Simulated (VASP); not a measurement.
The input files of a VASP run:

### POSCAR
```
MgH2
1
    4.4766900000     0.0000000000     0.0000000000
    0.0000000000     4.4766900000     0.0000000000
    0.0000000000     0.0000000000     2.9925400000
Mg H
2 4
Direct
  0.4896600000   0.5033260000   0.5013190000
  0.0002460000  -0.0037580000   0.0065020000
  0.6922210000   0.6957430000   0.0033580000
  0.3041260000   0.2995850000  -0.0096830000
  0.8144790000   0.1987370000   0.4923160000
  0.1992680000   0.8063670000   0.5061880000
```

**INCAR**
```
ALGO = Normal
EDIFF = 1E-6
ENCUT = 300
GGA = PE
ISIF = 2
ISMEAR = -1
LASPH = .True.
LCHARG = .False.
LREAL = .False.
LWAVE = .False.
NELM = 100
PREC = Accurate
SIGMA = 0.01
SYSTEM = MgH2
```

KPOINTS:
```
Automatic mesh
0
Gamma
6 6 9
0 0 0
```

POTCAR, in this order: Mg H (PBE.64 set). Program: vasp_std.

Problem. Translate this PBE calculation to Quantum ESPRESSO's pw.x.

Solution. One equivalent input (not run):
```
&CONTROL
  calculation = 'scf'
  pseudo_dir = './pseudo'
  outdir = './out'
  tprnfor = .true.
  tstress = .true.
/
&SYSTEM
  ibrav = 0
  nat = 6
  ntyp = 2
  ecutwfc = 84
  occupations = 'smearing'
  smearing = 'fermi-dirac'
  degauss = 0.000735
  input_dft = 'pbe'
/
&ELECTRONS
  conv_thr = 7.3e-08
  electron_maxstep = 100
/
ATOMIC_SPECIES
  Mg 24.305 Mg.upf
  H 1.008 H.upf
CELL_PARAMETERS angstrom
     4.4766900    0.0000000    0.0000000
     0.0000000    4.4766900    0.0000000
     0.0000000    0.0000000    2.9925400
ATOMIC_POSITIONS crystal
  Mg   0.4896600  0.5033260  0.5013190
  Mg   0.0002460 -0.0037580  0.0065020
  H    0.6922210  0.6957430  0.0033580
  H    0.3041260  0.2995850 -0.0096830
  H    0.8144790  0.1987370  0.4923160
  H    0.1992680  0.8063670  0.5061880
K_POINTS automatic
  6 6 9 0 0 0
```
What does not carry over: the potentials are each code's own (VASP's PAW set, PseudoDojo norm-conserving files in pw.x), so ENCUT and ecutwfc are chosen apart and not converted; conv_thr bounds pw.x's estimated SCF error, while EDIFF bounds the energy change between steps.

The structure comes from a computed database's MgH2 entry; how it stands against other phases isn't given here. The cell was not relaxed at this level, atoms are displaced from their ideal sites.
